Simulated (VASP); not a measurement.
Level of theory: PBEsol GGA, VASP's PBE PAW potentials (set 64) (plane waves; VASP).

VASP ran on this input.

### KPOINTS
```
Automatic mesh
0
Gamma
4 4 4
0 0 0
```

File POSCAR:
```
CsPbCl3
1
    3.9605657950     2.2866341021     3.2584424619
   -3.9605657950     2.2866341021     3.2584424619
   -0.0000000000    -4.5732672262     3.2584424698
Cs Pb Cl
1 1 3
Direct
  0.5000000000   0.5000000000   0.5000000000
  0.0000000000   1.0000000000   1.0000000000
  0.5000000000   0.0182942880   0.9817057120
  0.9817057120   0.5000000000   0.0182942880
  0.0182942880   0.9817057120   0.5000000000
```

**INCAR**
```
NELM=100   ! most electronic steps
LWAVE=.False.
IBRION=8
LREAL=.False.   ! projection in real space or not
SIGMA=0.01
LASPH=.True.
ALGO=Normal   ! blocked Davidson
SYSTEM=CsPbCl3
LEPSILON=.True.
NSW=1   ! most ionic steps
GGA=PS   ! PBEsol
ISMEAR=0
PREC=Accurate
EDIFF=1E-8   ! SCF stop (eV)
LCHARG=.False.
LMAXMIX=4   ! l cut-off of mixed one-centre charges
ENCUT=400
```

POTCAR, in this order: Cs_sv Pb_d Cl (PBE.64 set). Program: vasp_std.

The run wrote:

File OSZICAR:
```
...
 Linear response progress:
  Degree of freedom:   2/  6
       N       E                     dE             d eps       ncg     rms          rms(c)
RMM:   1    -0.193458559453E+00   -0.19346E+00    0.83275E-02  1473   0.968E-01
RMM:   2    -0.194688310581E+00   -0.12298E-02   -0.39958E-03  1238   0.229E-01    0.220E-02
RMM:   3    -0.194921992203E+00   -0.23368E-03   -0.42531E-04  1289   0.877E-02    0.815E-03
RMM:   4    -0.194971056810E+00   -0.49065E-04   -0.49543E-05  1241   0.306E-02    0.388E-03
RMM:   5    -0.195006278681E+00   -0.35222E-04   -0.67967E-06  1247   0.142E-02    0.143E-03
RMM:   6    -0.195016600467E+00   -0.10322E-04   -0.17431E-06  1308   0.651E-03    0.669E-04
RMM:   7    -0.195006865531E+00    0.97349E-05   -0.28294E-07  1256   0.279E-03    0.234E-04
RMM:   8    -0.195010853024E+00   -0.39875E-05   -0.54568E-08  1221   0.119E-03    0.102E-04
RMM:   9    -0.195010603988E+00    0.24904E-06   -0.23857E-08  1355   0.615E-04    0.456E-05
RMM:  10    -0.195010129297E+00    0.47469E-06   -0.12373E-08  1242   0.276E-04    0.111E-05
RMM:  11    -0.195010202113E+00   -0.72816E-07   -0.16866E-08  1304   0.151E-04    0.394E-06
RMM:  12    -0.195010224726E+00   -0.22613E-07   -0.15645E-08  1311   0.105E-04    0.318E-06
RMM:  13    -0.195010223534E+00    0.11917E-08   -0.16014E-08  1315   0.846E-05    0.804E-07
 Linear response progress:
  Degree of freedom:   3/  6
       N       E                     dE             d eps       ncg     rms          rms(c)
RMM:   1    -0.340166917462E+00   -0.34017E+00   -0.21203E-01  1854   0.399E+00
RMM:   2    -0.341912988982E+00   -0.17461E-02   -0.11351E-02  1840   0.766E-01    0.106E-01
RMM:   3    -0.341551637850E+00    0.36135E-03   -0.10077E-03  2158   0.218E-01    0.679E-02
RMM:   4    -0.341125673043E+00    0.42596E-03   -0.15095E-04  2084   0.768E-02    0.103E-02
RMM:   5    -0.341088989685E+00    0.36683E-04   -0.18620E-05  2221   0.272E-02    0.391E-03
RMM:   6    -0.341153036386E+00   -0.64047E-04   -0.57540E-06  2211   0.134E-02    0.134E-03
RMM:   7    -0.341141552207E+00    0.11484E-04   -0.20638E-06  2143   0.587E-03    0.701E-04
RMM:   8    -0.341145672171E+00   -0.41200E-05   -0.10127E-06  2290   0.294E-03    0.229E-04
RMM:   9    -0.341146353666E+00   -0.68149E-06   -0.64257E-07  2161   0.101E-03    0.152E-04
RMM:  10    -0.341146775344E+00   -0.42168E-06    0.11167E-07  2300   0.585E-04    0.500E-05
RMM:  11    -0.341146946136E+00   -0.17079E-06   -0.22245E-07  2186   0.272E-04    0.274E-05
RMM:  12    -0.341147052291E+00   -0.10615E-06    0.36893E-08  2323   0.171E-04    0.730E-06
RMM:  13    -0.341147138708E+00   -0.86418E-07   -0.16523E-08  2275   0.108E-04    0.239E-06
RMM:  14    -0.341147135523E+00    0.31853E-08   -0.14648E-09  2382   0.825E-05    0.131E-06
 Linear response progress:
  Degree of freedom:   4/  6
       N       E                     dE             d eps       ncg     rms          rms(c)
RMM:   1    -0.340152277806E+00   -0.34015E+00   -0.21219E-01  1099   0.397E+00
RMM:   2    -0.341890063238E+00   -0.17378E-02   -0.11245E-02  1085   0.761E-01    0.107E-01
RMM:   3    -0.341544298570E+00    0.34576E-03   -0.10885E-03  1234   0.217E-01    0.681E-02
RMM:   4    -0.341078343644E+00    0.46595E-03   -0.13876E-04  1220   0.808E-02    0.896E-03
RMM:   5    -0.341053308932E+00    0.25035E-04   -0.20571E-05  1274   0.275E-02    0.358E-03
RMM:   6    -0.341112677804E+00   -0.59369E-04   -0.52251E-06  1277   0.138E-02    0.976E-04
RMM:   7    -0.341103367042E+00    0.93108E-05   -0.16439E-06  1270   0.623E-03    0.560E-04
RMM:   8    -0.341106075721E+00   -0.27087E-05   -0.29788E-07  1321   0.247E-03    0.180E-04
RMM:   9    -0.341108825510E+00   -0.27498E-05   -0.52578E-08  1297   0.853E-04    0.637E-05
RMM:  10    -0.341108978047E+00   -0.15254E-06    0.10840E-08  1294   0.413E-04    0.263E-05
RMM:  11    -0.341109194244E+00   -0.21620E-06   -0.11856E-08  1324   0.254E-04    0.268E-05
RMM:  12    -0.341109239217E+00   -0.44973E-07    0.74673E-09  1309   0.163E-04    0.663E-06
RMM:  13    -0.341109284995E+00   -0.45779E-07   -0.21062E-08  1362   0.119E-04    0.277E-06
RMM:  14    -0.341109300659E+00   -0.15664E-07   -0.64513E-09  1317   0.945E-05    0.219E-06
RMM:  15    -0.341109325861E+00   -0.25202E-07   -0.51156E-09  1375   0.831E-05    0.833E-07
RMM:  16    -0.341109322229E+00    0.36320E-08   -0.37100E-09  1389   0.772E-05    0.479E-07
 Linear response progress:
  Degree of freedom:   5/  6
       N       E                     dE             d eps       ncg     rms          rms(c)
RMM:   1    -0.210474731556E+00   -0.21047E+00   -0.57988E-02  4112   0.199E+00
RMM:   2    -0.202038985191E+00    0.84357E-02   -0.94704E-03  2957   0.562E-01    0.120E-01
RMM:   3    -0.202473227096E+00   -0.43424E-03   -0.16529E-03  3257   0.270E-01    0.477E-02
RMM:   4    -0.202913037496E+00   -0.43981E-03   -0.23382E-04  3117   0.876E-02    0.174E-02
RMM:   5    -0.203084430062E+00   -0.17139E-03   -0.48684E-05  3267   0.369E-02    0.929E-03
RMM:   6    -0.203068457952E+00    0.15972E-04   -0.75017E-06  3287   0.154E-02    0.170E-03
RMM:   7    -0.203090048603E+00   -0.21591E-04   -0.72826E-07  3194   0.557E-03    0.101E-03
RMM:   8    -0.203096152179E+00   -0.61036E-05   -0.63977E-07  3148   0.283E-03    0.286E-04
RMM:   9    -0.203094171019E+00    0.19812E-05   -0.30274E-07  3373   0.126E-03    0.144E-04
RMM:  10    -0.203096465502E+00   -0.22945E-05    0.61662E-07  3259   0.679E-04    0.691E-05
RMM:  11    -0.203096189662E+00    0.27584E-06   -0.13464E-07  3490   0.326E-04    0.389E-05
RMM:  12    -0.203095671545E+00    0.51812E-06   -0.75063E-08  3493   0.202E-04    0.864E-06
RMM:  13    -0.203095688287E+00   -0.16742E-07   -0.17844E-07  3659   0.146E-04    0.591E-06
RMM:  14    -0.203095787634E+00   -0.99347E-07   -0.12160E-08  3679   0.127E-04    0.168E-06
RMM:  15    -0.203095797210E+00   -0.95754E-08    0.53179E-08  3658   0.118E-04    0.123E-06
 Linear response progress:
  Degree of freedom:   6/  6
       N       E                     dE             d eps       ncg     rms          rms(c)
RMM:   1    -0.209968478761E+00   -0.20997E+00   -0.59355E-02  4131   0.198E+00
RMM:   2    -0.201880143860E+00    0.80883E-02   -0.98458E-03  2962   0.566E-01    0.108E-01
RMM:   3    -0.202262996382E+00   -0.38285E-03   -0.19364E-03  3282   0.281E-01    0.408E-02
RMM:   4    -0.202631296297E+00   -0.36830E-03   -0.21170E-04  3142   0.820E-02    0.188E-02
RMM:   5    -0.202861594807E+00   -0.23030E-03   -0.56402E-05  3159   0.375E-02    0.942E-03
RMM:   6    -0.202842888303E+00    0.18707E-04   -0.70395E-06  3366   0.155E-02    0.183E-03
RMM:   7    -0.202856688941E+00   -0.13801E-04   -0.13559E-06  3266   0.568E-03    0.833E-04
RMM:   8    -0.202860147856E+00   -0.34589E-05    0.27895E-07  3181   0.251E-03    0.226E-04
RMM:   9    -0.202859160063E+00    0.98779E-06   -0.97427E-07  3462   0.118E-03    0.126E-04
RMM:  10    -0.202859933274E+00   -0.77321E-06    0.32281E-07  3443   0.566E-04    0.542E-05
RMM:  11    -0.202860109359E+00   -0.17609E-06   -0.23765E-08  3529   0.296E-04    0.188E-05
RMM:  12    -0.202859966450E+00    0.14291E-06    0.63530E-08  3584   0.194E-04    0.613E-06
RMM:  13    -0.202860026105E+00   -0.59656E-07   -0.14075E-08  3689   0.161E-04    0.284E-06
RMM:  14    -0.202860055303E+00   -0.29198E-07   -0.19119E-08  3646   0.144E-04    0.155E-06
RMM:  15    -0.202860065887E+00   -0.10584E-07   -0.43046E-08  3536   0.138E-04    0.472E-07
RMM:  16    -0.202860067539E+00   -0.16520E-08   -0.33080E-08  3445   0.136E-04    0.359E-07
 Linear response finished
```

**OUTCAR**
```
------------------------ aborting loop because EDIFF is reached ----------------------------------------

 HEAD OF MICROSCOPIC STATIC DIELECTRIC TENSOR (INDEPENDENT PARTICLE, excluding Hartree and local field effects)
 ------------------------------------------------------
           5.045430    -0.000000     0.000000
           0.000000     5.045430     0.000001
          -0.000000     0.000001     5.082081
 ------------------------------------------------------

 MACROSCOPIC STATIC DIELECTRIC TENSOR (including local field effects in DFT)
 ------------------------------------------------------
           4.670858     0.000000     0.000000
           0.000000     4.670858     0.000000
           0.000000     0.000000     4.715297
 ------------------------------------------------------

 PIEZOELECTRIC TENSOR (including local field effects)  for field in x, y, z        (e  Angst)
          XX          YY          ZZ          XY          YZ          ZX
  --------------------------------------------------------------------------------
  x     1.02050    -1.02050     0.00000     0.00000    -0.22826     0.00000
  y     0.00000    -0.00000    -0.00000    -1.02050     0.00000     0.22826
  z     0.00000     0.00000     0.00000     0.00000     0.00000    -0.00000

 PIEZOELECTRIC TENSOR (including local field effects)  for field in x, y, z        (C/m^2)
          XX          YY          ZZ          XY          YZ          ZX
  --------------------------------------------------------------------------------
  x     0.09234    -0.09234     0.00000     0.00000    -0.02065     0.00000
  y     0.00000    -0.00000    -0.00000    -0.09234     0.00000     0.02066
  z     0.00000     0.00000     0.00000     0.00000     0.00000    -0.00000

 BORN EFFECTIVE CHARGES (including local field effects) (in |e|, cummulative output)
 ---------------------------------------------------------------------------------
 ion    1
    1     1.43315     0.00000     0.00000
    2     0.00000     1.43315     0.00000
    3     0.00000     0.00000     1.42154
 ion    2
    1     3.97540     0.00000     0.00000
    2     0.00000     3.97540     0.00000
    3     0.00000     0.00000     4.05281
 ion    3
    1    -2.43848    -1.10095    -1.58131
    2    -1.10095    -1.16722    -0.91297
    3    -1.59156    -0.91889    -1.82478
 ion    4
    1    -2.43848     1.10095     1.58131
    2     1.10095    -1.16722    -0.91297
    3     1.59156    -0.91889    -1.82478
 ion    5
    1    -0.53158     0.00000     0.00000
    2     0.00000    -3.07412     1.82594
    3     0.00000     1.83777    -1.82478

   1 f  =    3.990125 THz    25.070694 2PiTHz  133.096238 cm-1    16.501823 meV
             X         Y         Z           dx          dy          dz
      0.000000  0.000000  4.887664     0.016699   -0.000000   -0.000000
      0.000000  0.000000  0.000000     0.355012   -0.000000    0.000000
      1.907827 -3.304453  4.887664    -0.453464   -0.273800   -0.395008
      1.907827  3.304454  4.887664    -0.453464    0.273800    0.395008
     -3.815654  0.000000  4.887664     0.020772    0.000000   -0.000000

   2 f  =    3.990125 THz    25.070693 2PiTHz  133.096233 cm-1    16.501822 meV
             X         Y         Z           dx          dy          dz
      0.000000  0.000000  4.887664     0.000000   -0.016699   -0.000000
      0.000000  0.000000  0.000000     0.000000   -0.355012   -0.000001
      1.907827 -3.304453  4.887664     0.273801    0.137307    0.228059
      1.907827  3.304454  4.887664    -0.273801    0.137307    0.228059
     -3.815654  0.000000  4.887664     0.000000    0.611542   -0.456116

   3 f  =    3.910096 THz    24.567855 2PiTHz  130.426747 cm-1    16.170848 meV
             X         Y         Z           dx          dy          dz
      0.000000  0.000000  4.887664     0.000000    0.000000   -0.017213
      0.000000  0.000000  0.000000     0.000000    0.000000   -0.358091
      1.907827 -3.304453  4.887664     0.389526    0.224893    0.296957
      1.907827  3.304454  4.887664    -0.389526    0.224893    0.296957
     -3.815654  0.000000  4.887664     0.000000   -0.449787    0.296958

   4 f  =    1.465801 THz     9.209901 2PiTHz   48.893867 cm-1     6.062064 meV
             X         Y         Z           dx          dy          dz
      0.000000  0.000000  4.887664    -0.347751   -0.000000   -0.000000
      0.000000  0.000000  0.000000     0.604118    0.000000   -0.000000
      1.907827 -3.304453  4.887664    -0.132776    0.216036    0.253474
      1.907827  3.304454  4.887664    -0.132776   -0.216036   -0.253474
     -3.815654  0.000000  4.887664    -0.506962   -0.000000   -0.000000

   5 f  =    1.465801 THz     9.209901 2PiTHz   48.893867 cm-1     6.062064 meV
             X         Y         Z           dx          dy          dz
      0.000000  0.000000  4.887664     0.000000   -0.347751   -0.000000
      0.000000  0.000000  0.000000    -0.000000    0.604118    0.000000
      1.907827 -3.304453  4.887664     0.216037   -0.382233    0.146343
      1.907827  3.304454  4.887664    -0.216037   -0.382233    0.146343
     -3.815654  0.000000  4.887664     0.000000   -0.008048   -0.292686

   6 f  =    1.394476 THz     8.761753 2PiTHz   46.514724 cm-1     5.767088 meV
             X         Y         Z           dx          dy          dz
      0.000000  0.000000  4.887664    -0.000000    0.000000   -0.403784
      0.000000  0.000000  0.000000     0.000000   -0.000000    0.621875
      1.907827 -3.304453  4.887664     0.269968    0.155866   -0.230000
      1.907827  3.304454  4.887664    -0.269968    0.155866   -0.230000
     -3.815654  0.000000  4.887664    -0.000000   -0.311732   -0.230000

   7 f  =    0.725421 THz     4.557957 2PiTHz   24.197451 cm-1     3.000100 meV
             X         Y         Z           dx          dy          dz
      0.000000  0.000000  4.887664    -0.000000    0.000000    0.000000
      0.000000  0.000000  0.000000    -0.000000   -0.000000    0.000000
      1.907827 -3.304453  4.887664    -0.288675    0.500000   -0.000000
      1.907827  3.304454  4.887664    -0.288675   -0.500000    0.000000
     -3.815654  0.000000  4.887664     0.577350   -0.000000   -0.000000

   8 f  =    0.555032 THz     3.487372 2PiTHz   18.513891 cm-1     2.295429 meV
...
```
(Selected blocks of OUTCAR.)

**OUTCAR**
```
 val. band max:        1.5897077505   @ k =   0.5000   0.5000   0.5000

 cond. band min:       3.4924314152   @ k =   0.5000   0.5000   0.5000


 Fermi energy:         1.6539010676

 k-point     1 :       0.0000    0.0000    0.0000
  band No.  band energies     occupation
      1     -19.6561      2.00000
      2     -15.1175      2.00000
      3     -15.1175      2.00000
      4     -14.8812      2.00000
      5     -14.8812      2.00000
      6     -14.8785      2.00000
      7     -13.4492      2.00000
      8     -12.5764      2.00000
      9     -12.5764      2.00000
     10      -6.4450      2.00000
     11      -6.4450      2.00000
     12      -6.4410      2.00000
     13      -5.0721      2.00000
     14      -3.0109      2.00000
     15      -2.9973      2.00000
     16      -2.9973      2.00000
     17      -0.9572      2.00000
     18      -0.9572      2.00000
     19      -0.9319      2.00000
     20      -0.8468      2.00000
     21      -0.8468      2.00000
     22      -0.8300      2.00000
     23       4.8916      0.00000
     24       5.8865      0.00000
     25       5.8865      0.00000
     26       6.7708      0.00000

 k-point     2 :       0.2500    0.0000    0.0000
  band No.  band energies     occupation
      1     -19.6550      2.00000
      2     -15.1174      2.00000
      3     -15.0681      2.00000
      4     -14.8823      2.00000
      5     -14.8815      2.00000
      6     -14.8789      2.00000
      7     -13.3717      2.00000
      8     -12.7420      2.00000
      9     -12.5736      2.00000
     10      -6.4378      2.00000
     11      -6.4325      2.00000
     12      -6.4313      2.00000
     13      -5.6460      2.00000
     14      -2.9696      2.00000
     15      -2.9665      2.00000
     16      -1.9871      2.00000
     17      -1.0792      2.00000
     18      -1.0137      2.00000
     19      -0.9554      2.00000
     20      -0.8944      2.00000
     21      -0.8839      2.00000
     22      -0.7267      2.00000
...
```

The dielectric response may not be converged in the k-mesh; for small gaps it tends to come out too large. Unless said otherwise, spin-orbit coupling is left out, though it shifts the bands of the heavy elements here.

The structure comes from a computed database's CsPbCl3 entry (R32); how it stands against other phases isn't given here. It was relaxed first, but it is a saddle point, not a minimum: further down, the run lists three imaginary optical modes at Γ (25i cm-1 and a pair at 15i cm-1).
